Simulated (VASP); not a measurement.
# Ni(110): what the settings do to the work function, part 3 of 6

Wanted: the error that each setting leaves in the work function or ionisation potential of Ni(110).

VASP 6.6.1, plane waves and PAW; the level of theory is named at each step.

Still holding for the runs below: The magnetic state follows from one typed start and may not be the lowest.

So far, highest filled level below the vacuum (eV): step 2 (the base run) 4.51; step 3 (another mesh, mesh points along a 2, k-mesh 2×3×1) 4.54.

### 7. Another vacuum, vacuum width 5

Level of this step: PBE, spin-polarised from a ferromagnetic start; plane waves and PAW (Ni) (VASP).

Too little vacuum lets the faces of neighbouring images overlap, and too much only costs plane waves.

INCAR

```
SYSTEM = Ni
PREC = Normal
ENCUT = 350
EDIFF = 1E-06
NELM = 120
ISMEAR = 1
SIGMA = 0.1
LREAL = .FALSE.
ALGO = Normal
GGA = PE
NBANDS = 51
ISPIN = 2
MAGMOM = 1 1 1 1 1 1 1
LASPH = .TRUE.
LMAXMIX = 4
LORBIT = 11
LWAVE = .FALSE.
LCHARG = .FALSE.
KPAR = 4
IDIPOL = 3
LDIPOL = .TRUE.
DIPOL = 0.5 0.5 0.5
LVHAR = .TRUE.
LVACPOTAV = .TRUE.
```

POSCAR

```
Ni
1.0
    3.5200000000      0.0000000000      0.0000000000
    0.0000000000      2.4890158698      0.0000000000
    0.0000000000      0.0000000000     12.4670476093
Ni
7
Direct
    0.0000000000      0.0000000000      0.2005286318
    0.5000000000      0.5000000000      0.3003524212
    0.0000000000      0.0000000000      0.4001762106
    0.5000000000      0.5000000000      0.5000000000
    0.0000000000      0.0000000000      0.5998237894
    0.5000000000      0.5000000000      0.6996475788
    0.0000000000      0.0000000000      0.7994713682
```

KPOINTS

```
Automatic mesh
0
Gamma
7 10 1
0 0 0
```

Potentials, in the order of the species: Ni (PBE family, release 64).

Launch:

```console
$ mpirun -np 4 vasp_std
```

The program printed:

```text
[... set-up lines as in an earlier step ...]
 entering main loop
       N       E                     dE             d eps       ncg     rms          rms(c)
DAV:   1     0.442117091312E+03    0.44212E+03   -0.23884E+04  4904   0.138E+03
DAV:   2    -0.569333308126E+01   -0.44781E+03   -0.42319E+03  4896   0.310E+02
DAV:   3    -0.416699211866E+02   -0.35977E+02   -0.32884E+02  5117   0.115E+02
DAV:   4    -0.423399461735E+02   -0.67002E+00   -0.66817E+00  5476   0.178E+01
DAV:   5    -0.423561595781E+02   -0.16213E-01   -0.16212E-01  7374   0.189E+00    0.250E+01
DAV:   6    -0.473640842562E+02   -0.50079E+01   -0.61963E+01  5693   0.131E+02    0.434E+01
DAV:   7    -0.428698004964E+02    0.44943E+01   -0.77651E+01  5571   0.119E+02    0.294E+01
DAV:   8    -0.384731950348E+02    0.43966E+01   -0.13103E+01  6019   0.742E+01    0.248E+01
DAV:   9    -0.367545676095E+02    0.17186E+01   -0.93344E+00  5782   0.604E+01    0.192E+01
DAV:  10    -0.384625653783E+02   -0.17080E+01   -0.74528E+00  5814   0.672E+01    0.318E+01
DAV:  11    -0.356655893557E+02    0.27970E+01   -0.14480E+01  5563   0.413E+01    0.578E+00
DAV:  12    -0.358268972486E+02   -0.16131E+00   -0.10773E+00  5625   0.157E+01    0.622E+00
DAV:  13    -0.358089737304E+02    0.17924E-01   -0.79892E-01  5586   0.136E+01    0.525E+00
DAV:  14    -0.358127562813E+02   -0.37826E-02   -0.13877E-01  5416   0.461E+00    0.381E+00
DAV:  15    -0.357897062227E+02    0.23050E-01   -0.59939E-02  7412   0.387E+00    0.153E+00
DAV:  16    -0.357879664404E+02    0.17398E-02   -0.31956E-02  6326   0.247E+00    0.602E-01
DAV:  17    -0.357894782813E+02   -0.15118E-02   -0.82777E-03  6521   0.119E+00    0.589E-01
DAV:  18    -0.357917112106E+02   -0.22329E-02   -0.33127E-03  5812   0.685E-01    0.870E-01
DAV:  19    -0.357908223297E+02    0.88888E-03   -0.16291E-03  5378   0.713E-01    0.428E-01
DAV:  20    -0.357904927251E+02    0.32960E-03   -0.75620E-04  6627   0.319E-01    0.151E-01
DAV:  21    -0.357905152605E+02   -0.22535E-04   -0.25301E-04  5985   0.138E-01    0.479E-02
DAV:  22    -0.357905582457E+02   -0.42985E-04   -0.53394E-05  5141   0.999E-02    0.409E-02
DAV:  23    -0.357905703616E+02   -0.12116E-04   -0.45357E-05  5270   0.793E-02    0.363E-02
DAV:  24    -0.357905733483E+02   -0.29866E-05   -0.14989E-05  5074   0.537E-02    0.875E-03
DAV:  25    -0.357905750198E+02   -0.16716E-05   -0.33943E-06  4697   0.199E-02    0.681E-03
DAV:  26    -0.357905756554E+02   -0.63555E-06   -0.16241E-06  3581   0.144E-02
 -----------------------------------------------------------------------------
|                                                                             |
|           W    W    AA    RRRRR   N    N  II  N    N   GGGG   !!!           |
|           W    W   A  A   R    R  NN   N  II  NN   N  G    G  !!!           |
|           W    W  A    A  R    R  N N  N  II  N N  N  G       !!!           |
|           W WW W  AAAAAA  RRRRR   N  N N  II  N  N N  G  GGG   !            |
|           WW  WW  A    A  R   R   N   NN  II  N   NN  G    G                |
|           W    W  A    A  R    R  N    N  II  N    N   GGGG   !!!           |
|                                                                             |
|     The minimum charge density times volume of the cell along the axis      |
|     of the dipole correction is larger 1E-1, which could mean that your     |
|     workfunction is not accurate as there is no field free region in        |
|     your cell. Please consider either increasing the size of your cell      |
|     along the dipole correction (vacuum dimension) or perhaps               |
|     increasing the precision of your calculation.                           |
|                                                                             |
 -----------------------------------------------------------------------------

 [... a notice as in an earlier step ...]

   1 F= -.35790576E+02 E0= -.35791707E+02  d E =0.339262E-02  mag=     4.8296
 -----------------------------------------------------------------------------
|                                                                             |
|           W    W    AA    RRRRR   N    N  II  N    N   GGGG   !!!           |
|           W    W   A  A   R    R  NN   N  II  NN   N  G    G  !!!           |
|           W    W  A    A  R    R  N N  N  II  N N  N  G       !!!           |
|           W WW W  AAAAAA  RRRRR   N  N N  II  N  N N  G  GGG   !            |
|           WW  WW  A    A  R   R   N   NN  II  N   NN  G    G                |
|           W    W  A    A  R    R  N    N  II  N    N   GGGG   !!!           |
|                                                                             |
|     The minimum charge density times volume of the cell along the axis      |
|     of the dipole correction is larger 1E-1, which could mean that your     |
|     workfunction is not accurate as there is no field free region in        |
|     your cell. Please consider either increasing the size of your cell      |
|     along the dipole correction (vacuum dimension) or perhaps               |
|     increasing the precision of your calculation.                           |
|                                                                             |
 -----------------------------------------------------------------------------

 [... a notice as in an earlier step ...]
```

Elapsed: 25 s, on 4 MPI ranks of Intel Xeon 6975P-C (Granite Rapids), shared host; peak memory 0.8 GiB.

Parts of OUTCAR (step 7):

```text
   ENCUT  =  350.0 eV  25.72 Ry    5.07 a.u.   5.37  3.80 19.02*2*pi/ulx,y,z

   NELECT =      70.0000    total number of electrons

 dipolmoment           0.000000      0.000000      0.000000 electrons x Angstroem

 E-fermi :   5.2658

 spin component 1
 k-point     1 :       0.0000    0.0000    0.0000
  band No.  band energies     occupation
    ...
     35       4.5412      1.00000
     36       4.5812      1.00000
     37       4.6613      1.00000
     38       4.7258      1.00000
     39       5.1056      1.02296
     40       6.1181     -0.00000
     41       8.5546      0.00000
     42       9.3004      0.00000
     43      10.4701      0.00000
     44      10.5190      0.00000
    ...

 k-point     2 :       0.1429    0.0000    0.0000
  band No.  band energies     occupation
    ...
     35       4.5031      1.00000
     36       4.5863      1.00000
     37       4.6805      1.00000
     38       4.6986      1.00000
     39       5.1231      1.03076
     40       6.1769     -0.00000
     41       7.2793      0.00000
     42       8.8695      0.00000
     43       9.4511      0.00000
     44      10.2415      0.00000
    ...

  Total       -3.6223948     -2.8490497     -2.7124744     -0.0000000      0.0000000      0.0000000
  in kB      -53.1339885    -41.7904124    -39.7870992     -0.0000000      0.0000000      0.0000000
  external PRESSURE =     -44.9038334 kB  Pullay stress =       0.0000000 kB

 POSITION                                       TOTAL-FORCE (eV/Angst)
 -----------------------------------------------------------------------------------
      0.00000      0.00000      2.50000         0.000000     -0.000000      0.597249
      1.76000      1.24451      3.74451         0.000000     -0.000000     -0.459951
      0.00000      0.00000      4.98902         0.000000     -0.000000     -0.118693
      1.76000      1.24451      6.23352         0.000000     -0.000000      0.000000
      0.00000      0.00000      7.47803         0.000000     -0.000000      0.118693
      1.76000      1.24451      8.72254         0.000000     -0.000000      0.459951
      0.00000      0.00000      9.96705         0.000000      0.000000     -0.597249
 -----------------------------------------------------------------------------------
    total drift:                                0.000000      0.000000      0.000000

  FREE ENERGIE OF THE ION-ELECTRON SYSTEM (eV)
  ---------------------------------------------------
  free  energy   TOTEN  =       -35.7905756554 eV

  energy  without entropy=      -35.7939682736  energy(sigma->0) =      -35.79170653

 magnetization (x)
# of ion       s       p       d       tot
------------------------------------------
    1       -0.001  -0.017   0.782   0.764
    2       -0.007  -0.027   0.736   0.703
    3       -0.007  -0.025   0.712   0.680
    4       -0.007  -0.025   0.671   0.639
    5       -0.007  -0.025   0.712   0.680
    6       -0.007  -0.027   0.736   0.703
    7       -0.001  -0.017   0.782   0.764
--------------------------------------------------
tot         -0.037  -0.163   5.132   4.933

[... 3 parts as in an earlier step ...]

[... 18 further parts left out ...]
```

This step gave:

```
electronic cycles                                 : 26
free energy (TOTEN)                               : -35.79 eV
energy at zero smearing                           : -35.79 eV
Fermi energy                                      : 5.266 eV
moment of the cell, from the last line of the log : 4.830 μB
```

Spin moment in the PAW sphere by atom:

| atom | spin moment in the PAW sphere (μB) |
| --- | --- |
| Ni1 | 0.764 |
| Ni2 | 0.703 |
| Ni3 | 0.680 |
| Ni4 | 0.639 |
| Ni5 | 0.680 |
| Ni6 | 0.703 |
| Ni7 | 0.764 |

Force by atom:

| atom | x (eV/Å) | y (eV/Å) | z (eV/Å) | size |
| --- | --- | --- | --- | --- |
| Ni1 | 0.000 | 0.000 | 0.597 | 0.597 |
| Ni2 | 0.000 | 0.000 | -0.460 | 0.460 |
| Ni3 | 0.000 | 0.000 | -0.119 | 0.119 |
| Ni4 | 0.000 | 0.000 | 0.000 | 0.000 |
| Ni5 | 0.000 | 0.000 | 0.119 | 0.119 |
| Ni6 | 0.000 | 0.000 | 0.460 | 0.460 |
| Ni7 | 0.000 | 0.000 | -0.597 | 0.597 |

The program found no flat vacuum in this gap and printed no vacuum level, so no level below the vacuum can be given.

### 8. Another vacuum, vacuum width 8

INCAR is that of step 7.

POSCAR

```
Ni
1.0
    3.5200000000      0.0000000000      0.0000000000
    0.0000000000      2.4890158698      0.0000000000
    0.0000000000      0.0000000000     15.4670476093
Ni
7
Direct
    0.0000000000      0.0000000000      0.2586143200
    0.5000000000      0.5000000000      0.3390762133
    0.0000000000      0.0000000000      0.4195381067
    0.5000000000      0.5000000000      0.5000000000
    0.0000000000      0.0000000000      0.5804618933
    0.5000000000      0.5000000000      0.6609237867
    0.0000000000      0.0000000000      0.7413856800
```

KPOINTS is that of step 7.

Launch:

```console
$ mpirun -np 4 vasp_std
```

The program printed:

```text
[... set-up lines as in an earlier step ...]
 entering main loop
       N       E                     dE             d eps       ncg     rms          rms(c)
DAV:   1     0.442395781903E+03    0.44240E+03   -0.24465E+04  4912   0.130E+03
DAV:   2    -0.543404027535E+01   -0.44783E+03   -0.42320E+03  4899   0.302E+02
DAV:   3    -0.416468625890E+02   -0.36213E+02   -0.33391E+02  5195   0.114E+02
DAV:   4    -0.423213867396E+02   -0.67452E+00   -0.67281E+00  5349   0.177E+01
[...]
DAV:  25    -0.357612282694E+02    0.32207E-04   -0.15611E-05  5190   0.473E-02    0.313E-02
DAV:  26    -0.357612218359E+02    0.64335E-05   -0.54351E-06  4581   0.203E-02    0.142E-02
DAV:  27    -0.357612218190E+02    0.16822E-07   -0.22454E-06  3705   0.143E-02
 [... a notice as in an earlier step ...]

   1 F= -.35761222E+02 E0= -.35762714E+02  d E =0.447671E-02  mag=     4.9070
 [... a notice as in an earlier step ...]
```

Elapsed: 26 s, on 4 MPI ranks; peak memory 0.9 GiB.

OUTCAR, selected parts (step 8):

```text
  Total       -3.6291213     -2.8994329     -2.3478810      0.0000000      0.0000000      0.0000000
  in kB      -42.9076096    -34.2804005    -27.7593253      0.0000000      0.0000000      0.0000000
  external PRESSURE =     -34.9824451 kB  Pullay stress =       0.0000000 kB

 POSITION                                       TOTAL-FORCE (eV/Angst)
 -----------------------------------------------------------------------------------
      0.00000      0.00000      4.00000         0.000000      0.000000      0.636660
      1.76000      1.24451      5.24451         0.000000     -0.000000     -0.469180
      0.00000      0.00000      6.48902         0.000000      0.000000     -0.111191
      1.76000      1.24451      7.73352         0.000000     -0.000000      0.000000
      0.00000      0.00000      8.97803         0.000000     -0.000000      0.111191
      1.76000      1.24451     10.22254         0.000000     -0.000000      0.469180
      0.00000      0.00000     11.46705         0.000000     -0.000000     -0.636660
 -----------------------------------------------------------------------------------
    total drift:                                0.000000      0.000000      0.000000

  FREE ENERGIE OF THE ION-ELECTRON SYSTEM (eV)
  ---------------------------------------------------
  free  energy   TOTEN  =       -35.7612218190 eV

  energy  without entropy=      -35.7656985312  energy(sigma->0) =      -35.76271406

 magnetization (x)
# of ion       s       p       d       tot
------------------------------------------
    1       -0.000  -0.016   0.790   0.774
    2       -0.006  -0.027   0.741   0.707
    3       -0.007  -0.025   0.724   0.692
    4       -0.007  -0.025   0.676   0.644
    5       -0.007  -0.025   0.724   0.692
    6       -0.006  -0.027   0.741   0.707
    7       -0.000  -0.016   0.790   0.774
--------------------------------------------------
tot         -0.034  -0.161   5.185   4.990

[... 1 part as in an earlier step ...]

[... 2 further parts left out ...]
[key lines of the parts left out:]
E-fermi :   3.3822
```

The program found no flat vacuum in this gap and printed no vacuum level, so no level below the vacuum can be given.

### 9. Another vacuum, vacuum width 24

INCAR is that of step 8.

POSCAR

```
Ni
1.0
    3.5200000000      0.0000000000      0.0000000000
    0.0000000000      2.4890158698      0.0000000000
    0.0000000000      0.0000000000     31.4670476093
Ni
7
Direct
    0.0000000000      0.0000000000      0.3813513155
    0.5000000000      0.5000000000      0.4209008770
    0.0000000000      0.0000000000      0.4604504385
    0.5000000000      0.5000000000      0.5000000000
    0.0000000000      0.0000000000      0.5395495615
    0.5000000000      0.5000000000      0.5790991230
    0.0000000000      0.0000000000      0.6186486845
```

KPOINTS is that of step 8.

Launch:

```console
$ mpirun -np 4 vasp_std
```

The program printed:

```text
[... set-up lines as in an earlier step ...]
 entering main loop
       N       E                     dE             d eps       ncg     rms          rms(c)
DAV:   1     0.422019696966E+03    0.42202E+03   -0.24378E+04  4912   0.103E+03
DAV:   2    -0.133921015860E+02   -0.43541E+03   -0.41358E+03  4999   0.279E+02
DAV:   3    -0.418634258218E+02   -0.28471E+02   -0.27250E+02  5397   0.998E+01
DAV:   4    -0.423264581103E+02   -0.46303E+00   -0.46217E+00  5678   0.147E+01
[...]
DAV:  41    -0.357603561319E+02   -0.51808E-05   -0.49033E-07  3390   0.544E-03    0.111E-03
DAV:  42    -0.357603587169E+02   -0.25850E-05   -0.16666E-07  3307   0.297E-03    0.602E-04
DAV:  43    -0.357603593789E+02   -0.66198E-06   -0.36567E-08  3291   0.164E-03
 [... a notice as in an earlier step ...]

   1 F= -.35760359E+02 E0= -.35761825E+02  d E =0.439609E-02  mag=     4.9077
```

Run time: 66 s. Hardware: 4 MPI ranks; peak memory 1.4 GiB; 4.3 min of CPU time.

Parts of OUTCAR (step 9):

```text
  Total       -3.6634527     -2.9139897     -2.3512545      0.0000000      0.0000000      0.0000000
  in kB      -21.2899599    -16.9344960    -13.6641903      0.0000000      0.0000000      0.0000000
  external PRESSURE =     -17.2962154 kB  Pullay stress =       0.0000000 kB

 POSITION                                       TOTAL-FORCE (eV/Angst)
 -----------------------------------------------------------------------------------
      0.00000      0.00000     12.00000         0.000000      0.000000      0.631807
      1.76000      1.24451     13.24451         0.000000      0.000000     -0.466454
      0.00000      0.00000     14.48902         0.000000      0.000000     -0.115492
      1.76000      1.24451     15.73352         0.000000      0.000000      0.000000
      0.00000      0.00000     16.97803        -0.000000      0.000000      0.115492
      1.76000      1.24451     18.22254         0.000000      0.000000      0.466454
      0.00000      0.00000     19.46705         0.000000      0.000000     -0.631807
 -----------------------------------------------------------------------------------
    total drift:                                0.000000      0.000000      0.000000

  FREE ENERGIE OF THE ION-ELECTRON SYSTEM (eV)
  ---------------------------------------------------
  free  energy   TOTEN  =       -35.7603593789 eV

  energy  without entropy=      -35.7647554660  energy(sigma->0) =      -35.76182474

[... 2 parts as in an earlier step ...]

[... 2 further parts left out ...]
[key lines of the parts left out:]
E-fermi :  -0.6318
```

Against the base run its depth below the vacuum changes by +0.01 eV and the energy by +0.0 meV an atom.

### 10. The series together

Times are for 4 MPI ranks of Intel Xeon 6975P-C (Granite Rapids), shared host. Results by setting:

| no. | vacuum width | electronic cycles | pressure (GPa) | moment of the cell, from the last line of the log (μB) | time | memory (GiB) |
| --- | --- | --- | --- | --- | --- | --- |
| 1 | 5 | 26 | -4.490 | 4.830 | 25 s | 0.8 |
| 2 | 8 | 27 | -3.498 | 4.907 | 26 s | 0.9 |
| 3 | 24 | 43 | -1.730 | 4.908 | 66 s | 1.4 |

(Continued in part 4 of 6.)

[Lines on the potential files, build, host, timing and source positions are cut from VASP's logs without a mark.]

[Logs are printed without paths, hosts, clocks, repeated set-up lines and the standing remarks that a program may print on its own settings, such as how far it seeks lower states.]

[Hosts, paths, dates, database ids (printed as entryN), source tags and the programs' standing remarks are cut or masked in the printed files.]

[Runs that stopped without an error message from VASP are left out.]

[In band tables of VASP the shares of atoms and orbitals are scaled to a sum of 1 inside the atoms' spheres.]
